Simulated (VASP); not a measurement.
OSZICAR of a VASP run on Se (atoms displaced from the space group 152 structure):

### OSZICAR
```
       N       E                     dE             d eps       ncg     rms          rms(c)
DAV:   1     0.866864937293E+02    0.86686E+02   -0.69518E+03  1976   0.107E+03
DAV:   2    -0.434163670728E+01   -0.91028E+02   -0.87573E+02  2650   0.172E+02
DAV:   3    -0.105282762758E+02   -0.61866E+01   -0.61427E+01  2376   0.526E+01
DAV:   4    -0.105915930908E+02   -0.63317E-01   -0.63197E-01  2326   0.624E+00
DAV:   5    -0.105921639748E+02   -0.57088E-03   -0.57083E-03  2486   0.589E-01    0.651E+00
DAV:   6    -0.105289069988E+02    0.63257E-01   -0.41511E-02  2201   0.148E+00    0.402E+00
DAV:   7    -0.105078478601E+02    0.21059E-01   -0.81087E-02  2156   0.206E+00    0.200E-01
DAV:   8    -0.105072167872E+02    0.63107E-03   -0.10138E-02  2081   0.714E-01    0.102E-01
DAV:   9    -0.105073527847E+02   -0.13600E-03   -0.32768E-04  2526   0.139E-01    0.302E-02
DAV:  10    -0.105073930581E+02   -0.40273E-04   -0.60346E-05  2126   0.598E-02    0.829E-03
DAV:  11    -0.105073968673E+02   -0.38092E-05   -0.10304E-05  2231   0.218E-02    0.384E-03
DAV:  12    -0.105073966924E+02    0.17490E-06   -0.22597E-06  2166   0.109E-02    0.229E-03
DAV:  13    -0.105073966827E+02    0.96986E-08   -0.33819E-07  2387   0.365E-03
   1 F= -.10507397E+02 E0= -.10507397E+02  d E =-.961593E-14
```

Problem. Which electronic solver shows in the log?

Solution. It is blocked Davidson (ALGO = Normal, or the opening steps of other solvers). The INCAR had ALGO = Normal.

Problem. Can the final energy be trusted as converged?

Solution. Self-consistency was reached. It stopped with EDIFF = 1E-7, NELM = 100 (PBE GGA, plane waves, VASP's PBE PAW potentials (set 64)). Without a dispersion term in the relaxation, distances and binding between the weakly bound layers, chains or molecules are unreliable, and so is what depends on them.

The compound is Se in the trig structure. This cell was strained or had an atom moved on purpose.
